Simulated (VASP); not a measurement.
A convergence study with VASP on PbTe (rock salt): one setting is varied, all else stays as given below, so the limit is that of these other settings. The cell's lengths are 1 % over those of the tabulated start and one atom is moved, so it is off equilibrium.

```yaml
crystal:
  lattice:
    - [0.00000, 3.26230, 3.26230]
    - [3.26230, 0.00000, 3.26230]
    - [3.26230, 3.26230, 0.00000]
  atoms:
    - { symbol: Te, position: [0.50000, 0.50000, 0.50000] }
    - { symbol: Pb, position: [0.99071, 0.00929, 0.00929] }
```

Method: PBE GGA, VASP's PBE PAW potentials (set 64) (plane waves; VASP). The tightest run used: 1000 eV cut-off, 8×8×8 Γ-centred mesh, Gaussian smearing of 0.050 eV, potentials Te Pb_d.

Gaps are read on the run's mesh, which can miss a band edge.

```csv
setting,E (eV/atom),pressure (GPa),gap on the mesh (eV),plane waves
ENCUT = 150,-0.9895,-138.91,0.914,303
ENCUT = 200,-3.6979,-9.10,0.822,459
ENCUT = 250,-3.7580,0.80,0.812,636
ENCUT = 300,-3.7584,0.56,0.813,869
ENCUT = 350,-3.7584,0.61,0.813,1056
```

**Question.** These are the cheaper rows. Estimate the results at ENCUT = 1000, and how far the last row shown lies from them.

**Answer.** 
```json
[
 {"quantity": "E (eV/atom)", "tightest run": "-3.7593", "last row shown is off by": "0.0009"},
 {"quantity": "pressure (GPa)", "tightest run": "0.87", "last row shown is off by": "-0.26"},
 {"quantity": "gap on the mesh (eV)", "tightest run": "0.813", "last row shown is off by": "0.000"}
]
```

Left out are rungs that failed or repeat a setting and relaxations that didn't move; long series are thinned to 24 rows.

The compound is PbTe in the rock salt structure. The cell was not relaxed at this level, it is distorted from the ideal structure.
